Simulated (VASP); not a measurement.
Level of theory: SCAN meta-GGA, VASP's PBE PAW potentials (set 64) (plane waves; VASP).

VASP ran on this input.

**INCAR**
```
SYSTEM = Ge
PREC = Accurate
ENCUT = 520
EDIFF = 1E-7
NELM = 100
ALGO = Normal
LREAL = .FALSE.
LASPH = .TRUE.
ISMEAR = 0
SIGMA = 0.05
METAGGA = SCAN
LMIXTAU = .TRUE.
LMAXMIX = 4
LWAVE = .FALSE.
LCHARG = .FALSE.
ISIF = 2
```

File KPOINTS:
```
Regular mesh
0
Gamma
 8 8 8
0 0 0
```

### POSCAR
```
Ge
5.7689690
  0.0000000000   0.5000000303   0.5000000303
  0.5000000303   0.0000000000   0.5000000303
  0.5000000303   0.5000000303   0.0000000000
Ge
2
direct
  0.0000000000   0.0000000000   0.0000000000
  0.2500000000   0.2500000000   0.2500000000
```

POTCAR, in this order: Ge_d (PBE.64 set). Program: vasp_std.

Output

OSZICAR:
```
       N       E                     dE             d eps       ncg     rms          rms(c)
DAV:   1     0.139696533887E+03    0.13970E+03   -0.15868E+04  1052   0.430E+03
DAV:   2    -0.181635049905E+02   -0.15786E+03   -0.15484E+03  1044   0.558E+02
DAV:   3    -0.399609951703E+02   -0.21797E+02   -0.21633E+02  1154   0.155E+02
DAV:   4    -0.406680141446E+02   -0.70702E+00   -0.70488E+00  1176   0.315E+01
DAV:   5    -0.406807948517E+02   -0.12781E-01   -0.12779E-01  1188   0.454E+00    0.281E+00
DAV:   6    -0.381727658079E+02    0.25080E+01   -0.31607E-01  1214   0.105E+01    0.164E+00
DAV:   7    -0.382144677254E+02   -0.41702E-01   -0.33477E-01  1226   0.715E+00    0.330E-01
DAV:   8    -0.378422147735E+02    0.37225E+00   -0.26674E-01  1084   0.770E+00    0.222E-01
DAV:   9    -0.378371203920E+02    0.50944E-02   -0.80755E-03  1098   0.965E-01    0.210E-01
DAV:  10    -0.380773586775E+02   -0.24024E+00   -0.34038E-01  1044   0.737E+00    0.226E-01
DAV:  11    -0.380647303152E+02    0.12628E-01   -0.71486E-02  1044   0.250E+00    0.273E-01
DAV:  12    -0.380578134274E+02    0.69169E-02   -0.38821E-01  1044   0.575E+00    0.231E-01
DAV:  13    -0.380611669178E+02   -0.33535E-02   -0.87553E-03  1182   0.954E-01    0.237E-01
DAV:  14    -0.380635223922E+02   -0.23555E-02   -0.67603E-01  1050   0.735E+00    0.207E-01
DAV:  15    -0.380427214948E+02    0.20801E-01   -0.88074E-02  1062   0.296E+00    0.201E-01
DAV:  16    -0.380338735199E+02    0.88480E-02   -0.16600E-01  1044   0.430E+00    0.360E-01
DAV:  17    -0.380504830799E+02   -0.16610E-01   -0.27407E-02  1080   0.167E+00    0.428E-01
DAV:  18    -0.380647977475E+02   -0.14315E-01   -0.25995E-02  1070   0.166E+00    0.516E-01
DAV:  19    -0.380796304585E+02   -0.14833E-01   -0.46502E-02  1044   0.225E+00    0.800E-01
DAV:  20    -0.380777472389E+02    0.18832E-02   -0.93133E-04  1076   0.352E-01    0.737E-01
DAV:  21    -0.380655257898E+02    0.12221E-01   -0.12687E-02  1044   0.123E+00    0.549E-01
DAV:  22    -0.380771255543E+02   -0.11600E-01   -0.26708E-02  1044   0.191E+00    0.351E-01
DAV:  23    -0.380837920287E+02   -0.66665E-02   -0.81767E-03  1068   0.117E+00    0.276E-01
DAV:  24    -0.380823478377E+02    0.14442E-02   -0.28233E-03  1052   0.670E-01    0.210E-01
DAV:  25    -0.380818400485E+02    0.50779E-03   -0.15896E-03  1044   0.507E-01    0.165E-01
DAV:  26    -0.380833963333E+02   -0.15563E-02   -0.95178E-04  1064   0.287E-01    0.159E-01
DAV:  27    -0.380784145561E+02    0.49818E-02   -0.94589E-03  1044   0.129E+00    0.695E-02
DAV:  28    -0.380776124770E+02    0.80208E-03   -0.17232E-03  1094   0.454E-01    0.535E-02
DAV:  29    -0.380780143808E+02   -0.40190E-03   -0.69476E-04  1044   0.315E-01    0.574E-02
DAV:  30    -0.380774393986E+02    0.57498E-03   -0.64548E-04  1044   0.247E-01    0.355E-02
DAV:  31    -0.380773685061E+02    0.70892E-04   -0.65144E-05  1182   0.101E-01    0.262E-02
DAV:  32    -0.380774375139E+02   -0.69008E-04   -0.36428E-05  1050   0.654E-02    0.256E-02
DAV:  33    -0.380774321018E+02    0.54121E-05   -0.27056E-05  1044   0.713E-02    0.177E-02
DAV:  34    -0.380773937050E+02    0.38397E-04   -0.50115E-05  1052   0.800E-02    0.122E-02
DAV:  35    -0.380773926811E+02    0.10239E-05   -0.10377E-05  1360   0.369E-02    0.109E-02
DAV:  36    -0.380773765495E+02    0.16132E-04   -0.44772E-06  1104   0.231E-02    0.820E-03
DAV:  37    -0.380773715398E+02    0.50097E-05   -0.38419E-05  1044   0.872E-02    0.295E-03
DAV:  38    -0.380773673548E+02    0.41851E-05   -0.14174E-06  1062   0.146E-02    0.247E-03
DAV:  39    -0.380773573000E+02    0.10055E-04   -0.29753E-06  1044   0.218E-02    0.256E-03
DAV:  40    -0.380773478831E+02    0.94169E-05   -0.29780E-06  1044   0.195E-02    0.379E-03
DAV:  41    -0.380773478398E+02    0.43264E-07   -0.82438E-07   856   0.102E-02
   1 F= -.38077348E+02 E0= -.38077272E+02  d E =-.151290E-03
```

File OUTCAR:
```
------------------------ aborting loop because EDIFF is reached ----------------------------------------
  FORCE on cell =-STRESS in cart. coord.  units (eV):
  Direction    XX          YY          ZZ          XY          YZ          ZX
  --------------------------------------------------------------------------------------
  Total       -1.0625803     -1.0625803     -1.0625803      0.0000000      0.0000000     -0.0000000
  in kB      -35.4680772    -35.4680772    -35.4680772      0.0000000      0.0000000     -0.0000000
  external PRESSURE =     -35.4680772 kB  Pullay stress =       0.0000000 kB
  volume of cell :       48.00
      direct lattice vectors                 reciprocal lattice vectors
     0.000000000  2.884484675  2.884484675    -0.173341188  0.173341188  0.173341188
     2.884484675  0.000000000  2.884484675     0.173341188 -0.173341188  0.173341188
     2.884484675  2.884484675  0.000000000     0.173341188  0.173341188 -0.173341188
 POSITION                                       TOTAL-FORCE (eV/Angst)
 -----------------------------------------------------------------------------------
      0.00000      0.00000      0.00000         0.000000      0.000000      0.000000
      1.44224      1.44224      1.44224        -0.000000     -0.000000     -0.000000
 -----------------------------------------------------------------------------------
    total drift:                                0.000000     -0.000000      0.000000
  FREE ENERGIE OF THE ION-ELECTRON SYSTEM (eV)
  ---------------------------------------------------
  free  energy   TOTEN  =       -38.0773478398 eV

  energy  without entropy=      -38.0771965502  energy(sigma->0) =      -38.07727220
```
(Selected blocks of OUTCAR.)

**OUTCAR**
```
 val. band max:        4.1944111283   @ k =   0.0000   0.0000   0.0000

 cond. band min:       4.3306972540   @ k =   0.5000   0.0000   0.0000


 Fermi energy:         4.2090450634

 k-point     1 :       0.0000    0.0000    0.0000
  band No.  band energies     occupation
      1     -21.2665      2.00000
      2     -21.2665      2.00000
      3     -21.2664      2.00000
      4     -21.2305      2.00000
      5     -21.2305      2.00000
      6     -21.0410      2.00000
      7     -21.0410      2.00000
      8     -21.0409      2.00000
      9     -21.0354      2.00000
     10     -21.0354      2.00000
     11      -8.6134      2.00000
     12       3.8164      2.00000
     13       4.1931      1.34785
     14       4.1940      1.32877
     15       4.1944      1.32106
     16       6.8828      0.00000
     17       6.8832      0.00000
     18       6.8835      0.00000

 k-point     2 :       0.1250    0.0000    0.0000
  band No.  band energies     occupation
      1     -21.2732      2.00000
      2     -21.2731      2.00000
      3     -21.2641      2.00000
      4     -21.2210      2.00000
      5     -21.2210      2.00000
      6     -21.0544      2.00000
      7     -21.0544      2.00000
      8     -21.0439      2.00000
      9     -21.0236      2.00000
     10     -21.0235      2.00000
     11      -8.4264      2.00000
     12       1.7015      2.00000
     13       3.8741      2.00000
     14       3.8752      2.00000
     15       5.1018      0.00000
     16       7.3148      0.00000
     17       7.3155      0.00000
     18       7.7087      0.00000

 k-point     3 :       0.2500    0.0000    0.0000
  band No.  band energies     occupation
      1     -21.2821      2.00000
      2     -21.2820      2.00000
      3     -21.2580      2.00000
      4     -21.2059      2.00000
      5     -21.2059      2.00000
      6     -21.0678      2.00000
      7     -21.0678      2.00000
      8     -21.0509      2.00000
      9     -21.0135      2.00000
...
```

The compound is Ge in the diamond structure. This cell is one point of a volume scan, at 1.06 of the reference volume. The band edges that VASP prints don't bound a gap here: at Γ a single level (band 12, 3.8164 eV) lies below the threefold level of bands 13 to 15, which is therefore only partly filled. At this stretched volume, SCAN without spin–orbit coupling gives Ge no gap.
